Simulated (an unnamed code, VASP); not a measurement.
# H15C19 (amorphous poly(p-phenylene) at 300 K) in two plane-wave programs, part 2 of 2

Aim: how closely do two programs agree when they are given the same cell, functional and k mesh? Of the first pair: The structure shown is the start of the unnamed-code relaxation below; VASP solves that cell, so the two are compared at the walk's first step.

VASP 6.6.1 and the unnamed code.

So far: Starting point; the unnamed code: relaxation, PBE with D3(BJ); VASP: single point, PBE with D3(BJ), start cell, pair 1.

### 3. VASP: single point, PBE with D3(BJ), start cell, pair 1 (continued)

Level of this step: PBE with D3(BJ); plane waves and PAW (C, H) (VASP).

Numbers of over 12 decimals in the logs are rounded to 6 here.

Parts of OUTCAR (step 3):

```text
  FREE ENERGIE OF THE ION-ELECTRON SYSTEM (eV)
  ---------------------------------------------------
  free  energy   TOTEN  =      -916.2683124699 eV

  energy  without entropy=     -916.2683124699  energy(sigma->0) =     -916.26831247
```

The run ends at a pressure of 1.82 GPa, with forces up to 0.40 eV/Å.

### 4. Differences

Known differences besides the potentials themselves: fixed occupations in the unnamed code, narrow Gaussian smearing in VASP; the cutoff is 420 eV in the unnamed code and 520 eV in VASP (PREC = Accurate, projectors in real space). Total energies have different zeros and are not compared.

Forces on 10 of the 136 atoms, those with the largest forces and the largest differences (eV/Å; atoms numbered as in POSCAR):

| atom | unnamed code x, y, z | VASP x, y, z |
| --- | --- | --- |
| C12 | -0.158, 0.150, 0.046 | -0.172, 0.166, 0.008 |
| C24 | -0.316, 0.131, 0.119 | -0.348, 0.124, 0.103 |
| C60 | -0.365, 0.024, -0.049 | -0.382, -0.005, -0.057 |
| C62 | 0.009, -0.014, -0.007 | 0.055, -0.017, -0.007 |
| C63 | 0.377, -0.013, 0.029 | 0.396, 0.020, 0.034 |
| C66 | 0.015, -0.059, 0.004 | 0.051, -0.069, -0.013 |
| H114 | -0.374, -0.048, -0.003 | -0.391, -0.052, -0.003 |
| H116 | 0.372, 0.043, 0.010 | 0.388, 0.046, 0.011 |
| H122 | -0.381, 0.011, -0.037 | -0.397, 0.011, -0.039 |
| H124 | 0.383, -0.013, 0.046 | 0.397, -0.013, 0.048 |

The forces differ by 14 meV/Å r.m.s., which is 11.1 % of the r.m.s. force of 0.129 eV/Å (both taken over all components).

### 5. The unnamed code: relaxation, PBE with D3(BJ)

This run makes the geometry at which the two programs are then compared.

The structure compared here is the end of the unnamed-code relaxation.

This is the run of step 2 again, met here at its other cell.

### 6. VASP: single point, PBE with D3(BJ), relaxed atoms in a fixed cell, pair 2

The same cell, functional and mesh now go to VASP, with its own data sets.

Input file INCAR:

```
SYSTEM = H15C19
PREC = Accurate
ENCUT = 600
EDIFF = 1E-06
NELM = 120
ISMEAR = 0
SIGMA = 0.01
LREAL = Auto
ALGO = Normal
GGA = PE
IVDW = 12
NBANDS = 277
LORBIT = 11
LWAVE = .FALSE.
LCHARG = .FALSE.
ISIF = 2
LASPH = .TRUE.
GGA_COMPAT = .FALSE.
EFERMI = MIDGAP
```

Input file POSCAR:

```
H15C19
1.0
   11.4550400000     -0.1214800000     -0.1087700000
   -0.1202700000     10.4337100000     -0.0823500000
   -0.1076800000     -0.0823500000     11.1851000000
C H
76 60
Direct
    0.4240100000      0.7781500000      0.8206200000
    0.3456000000      0.8884500000      0.8449000000
    0.2878000000      0.8994400000      0.9538100000
    0.2153000000      0.0015500000      0.9774200000
    0.1974000000      0.0977300000      0.8925900000
    0.2549900000      0.0861800000      0.7834000000
    0.3271900000      0.9836800000      0.7601300000
    0.1128600000      0.1995000000      0.9141200000
    0.0864600000      0.2404000000      0.0306900000
    0.9925500000      0.3187700000      0.0516900000
    0.9190800000      0.3586400000      0.9576100000
    0.9540600000      0.3302400000      0.8406700000
    0.0488300000      0.2528100000      0.8194400000
    0.8040900000      0.4131000000      0.9815900000
    0.7369700000      0.4758400000      0.8947300000
    0.6227300000      0.5109800000      0.9170500000
    0.5721700000      0.4892100000      0.0287100000
    0.6406500000      0.4315000000      0.1169800000
    0.7526800000      0.3920800000      0.0927400000
    0.4516000000      0.5254800000      0.0555800000
    0.4294300000      0.5997800000      0.1578700000
    0.3172000000      0.6397800000      0.1815600000
    0.2218200000      0.6060000000      0.1056100000
    0.2436500000      0.5254800000      0.0067700000
    0.3562600000      0.4869000000      0.9818400000
    0.1060000000      0.6619400000      0.1240400000
    0.0251400000      0.6704300000      0.0285400000
    0.9207500000      0.7337800000      0.0414500000
    0.8938800000      0.7964200000      0.1490900000
    0.9723800000      0.7845200000      0.2462600000
[... 100 atom lines left out ...]
    0.9143900000      0.2817300000      0.3406500000
    0.7411800000      0.2089500000      0.6703300000
    0.6245600000      0.4027800000      0.6430000000
    0.8609600000      0.0272800000      0.4791000000
    0.9155400000      0.0874100000      0.6178200000
    0.9918200000      0.1215100000      0.4841100000
```

Input file KPOINTS:

```
Automatic mesh
0
Gamma
1 1 1
0 0 0
```

The projector-augmented-wave data sets are C and H (PBE family, release 64).

On the command line:

```
export OMP_NUM_THREADS=3
mpirun -np 1 vasp_gam
```

The program printed:

```text
[... set-up lines as in an earlier step ...]
 entering main loop
       N       E                     dE             d eps       ncg     rms          rms(c)
DAV:   1     0.264846895689E+04    0.26485E+04   -0.20426E+05   562   0.137E+03
DAV:   2    -0.663260077388E+03   -0.33117E+04   -0.31109E+04   708   0.296E+02
DAV:   3    -0.978684874013E+03   -0.31542E+03   -0.31168E+03   684   0.921E+01
DAV:   4    -0.987221654747E+03   -0.85368E+01   -0.85053E+01   724   0.170E+01
[...]
DAV:  15    -0.906097350079E+03    0.53246E-05   -0.47253E-05   660   0.171E-02    0.937E-03
DAV:  16    -0.906097348556E+03    0.15235E-05   -0.14392E-05   660   0.109E-02    0.525E-03
DAV:  17    -0.906097349070E+03   -0.51410E-06   -0.49129E-06   708   0.760E-03
   1 F= -.91665411E+03 E0= -.91665411E+03  d E =0.000000E+00
```

Hardware: 1 × NVIDIA H100 80GB HBM3 (shared with other runs) with 1 MPI rank × 3 threads of AMD EPYC 7R13 (Zen 3), shared host.

OUTCAR, selected parts (step 6):

```text
  FREE ENERGIE OF THE ION-ELECTRON SYSTEM (eV)
  ---------------------------------------------------
  free  energy   TOTEN  =      -916.6541064040 eV

  energy  without entropy=     -916.6541064040  energy(sigma->0) =     -916.65410640
```

The run ends at a pressure of 0.08 GPa, with forces up to 0.042 eV/Å.

### 7. Differences

What differs besides the data sets and the points named for the pairs above, as far as they apply: the cutoff is 420 eV in the unnamed code and 600 eV in VASP (PREC = Accurate, projectors in real space). Total energies have different zeros and are not compared.

Compared:

```csv
quantity,unnamed code,VASP,difference
pressure (GPa),0.11,0.08,+0.03
gap on the k mesh (eV),2.666,2.665,+0.001
```

The largest component of a force difference here is 36 meV/Å. A gap on the mesh is an upper bound, since the band edges may lie between its points.

### 8. Results

- r.m.s. force difference (single point, PBE with D3(BJ), start cell, pair 1): 14 meV/Å
- r.m.s. force difference (single point, PBE with D3(BJ), relaxed atoms in a fixed cell, pair 2): 14 meV/Å

What this shows: The r.m.s. force difference is 14 meV/Å (single point, PBE with D3(BJ), start cell, pair 1), beyond the 12 meV/Å picked in this series as the mark of a large difference. What causes the difference of the single point, PBE with D3(BJ), start cell, pair 1 pair stays open here. What causes the difference of the single point, PBE with D3(BJ), relaxed atoms in a fixed cell, pair 2 pair stays open here. How closely two codes agree says nothing of how well the functional describes the real material.

[Lines on the potential files, build, host, timing and source positions are cut from VASP's logs without a mark.]

[Logs are printed without paths, hosts, clocks, repeated set-up lines and the standing remarks that a program may print on its own settings, such as how far it seeks lower states.]

[Hosts, paths, dates, database ids (printed as entryN), source tags and the programs' standing remarks are cut or masked in the printed files.]

[VASP runs that did not converge can be left out without a line of their own.]
